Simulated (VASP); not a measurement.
Computed with PBEsol GGA, VASP's PBE PAW potentials (set 64) (plane waves; VASP).

A VASP calculation is set up with these files.

### POSCAR
```
Er
1
    1.7623633698    -3.0525024737     0.0000000000
    1.7623633698     3.0525024737     0.0000000000
    0.0000000000     0.0000000000     5.4188851153
Er
2
Direct
  0.3333330000   0.6666670000   0.2500000000
  0.6666670000   0.3333330000   0.7500000000
```

**INCAR**
```
ALGO=Normal
EDIFF=1E-7
ENCUT=520
GGA=PS
ICHARG=11
ISMEAR=0
LASPH=.TRUE.
LCHARG=.FALSE.
LMAXMIX=6
LORBIT=11
LREAL=.FALSE.
LWAVE=.FALSE.
NELM=100
PREC=Accurate
SIGMA=0.05
SYSTEM=Er
```

File KPOINTS:
```
k-points along high-symmetry lines
10
Line-mode
Reciprocal
  0.000000   0.000000   0.000000 ! GAMMA
  0.000000   0.500000   0.000000 ! M

  0.000000   0.500000   0.000000 ! M
 -0.333333   0.666667   0.000000 ! K

 -0.333333   0.666667   0.000000 ! K
  0.000000   0.000000   0.000000 ! GAMMA

  0.000000   0.000000   0.000000 ! GAMMA
  0.000000   0.000000   0.500000 ! A

  0.000000   0.000000   0.500000 ! A
  0.000000   0.500000   0.500000 ! L

  0.000000   0.500000   0.500000 ! L
 -0.333333   0.666667   0.500000 ! H

 -0.333333   0.666667   0.500000 ! H
  0.000000   0.000000   0.500000 ! A

  0.000000   0.500000   0.500000 ! L
  0.000000   0.500000   0.000000 ! M

 -0.333333   0.666667   0.500000 ! H
 -0.333333   0.666667   0.000000 ! K
```

POTCAR, in this order: Er_3 (PBE.64 set). Program: vasp_std. Read from the step before: CHGCAR.

The run wrote:

**OSZICAR**
```
       N       E                     dE             d eps       ncg     rms          rms(c)
DAV:   1     0.479044193876E+02    0.47904E+02   -0.86651E+03  3911   0.137E+03
DAV:   2    -0.735561129090E+01   -0.55260E+02   -0.53576E+02  3923   0.552E+02
DAV:   3    -0.100494441025E+02   -0.26938E+01   -0.25064E+01  4217   0.645E+01
DAV:   4    -0.101573576172E+02   -0.10791E+00   -0.10371E+00  4082   0.998E+00
DAV:   5    -0.101619692384E+02   -0.46116E-02   -0.43667E-02  4054   0.220E+00
DAV:   6    -0.101622417416E+02   -0.27250E-03   -0.27094E-03  3935   0.396E-01
DAV:   7    -0.101622554954E+02   -0.13754E-04   -0.13735E-04  4068   0.908E-02
DAV:   8    -0.101622565371E+02   -0.10417E-05   -0.10413E-05  3421   0.195E-02
DAV:   9    -0.101622566086E+02   -0.71486E-07   -0.71565E-07  2744   0.620E-03
   1 F= -.10162257E+02 E0= -.10159781E+02  d E =-.495035E-02
```

**OUTCAR**
```
 val. band max:        3.1057938819   @ k =   0.0000   0.3889   0.0000

 cond. band min:       3.1972708665   @ k =   0.0000   0.5000   0.5000



 k-point     1 :       0.0000    0.0000    0.0000
  band No.  band energies     occupation
      1     -21.8239      2.00000
      2     -21.2204      2.00000
      3     -21.2204      2.00000
      4     -21.0934      2.00000
      5     -21.0934      2.00000
      6     -21.0296      2.00000
      7      -2.5111      2.00000
      8       0.7693      2.00000
      9       4.4434      0.00000
     10       5.0367      0.00000
     11       5.0376      0.00000
     12       5.6352      0.00000
     13       5.8469      0.00000

 k-point     2 :       0.0000    0.0556    0.0000
  band No.  band energies     occupation
      1     -21.8168      2.00000
      2     -21.2339      2.00000
      3     -21.2253      2.00000
      4     -21.1080      2.00000
      5     -21.0949      2.00000
      6     -21.0333      2.00000
      7      -2.4336      2.00000
      8       0.8445      2.00000
      9       4.3490      0.00000
     10       4.8188      0.00000
     11       5.1119      0.00000
     12       5.7662      0.00000
     13       5.8900      0.00000

 k-point     3 :       0.0000    0.1111    0.0000
  band No.  band energies     occupation
      1     -21.7961      2.00000
      2     -21.2728      2.00000
      3     -21.2390      2.00000
      4     -21.1495      2.00000
      5     -21.0995      2.00000
      6     -21.0443      2.00000
      7      -2.2058      2.00000
      8       1.0604      2.00000
      9       4.0872      0.00000
     10       4.4079      0.00000
     11       5.3298      0.00000
     12       5.4889      0.00000
     13       6.0290      0.00000

 k-point     4 :       0.0000    0.1667    0.0000
  band No.  band energies     occupation
      1     -21.7629      2.00000
      2     -21.3327      2.00000
      3     -21.2595      2.00000
      4     -21.2114      2.00000
...
```

The 4f electrons are frozen in the core of the lanthanide potential, so 4f levels and their magnetism are missing. Er is a metal: band 10 is partly filled along the path, and the "val. band max" and "cond. band min" in the log don't bound a gap. The density is held fixed in this step, so its total energy and stress have no physical meaning.

The crystal is elemental Er in the hcp structure, run without spin polarization. It was relaxed first.
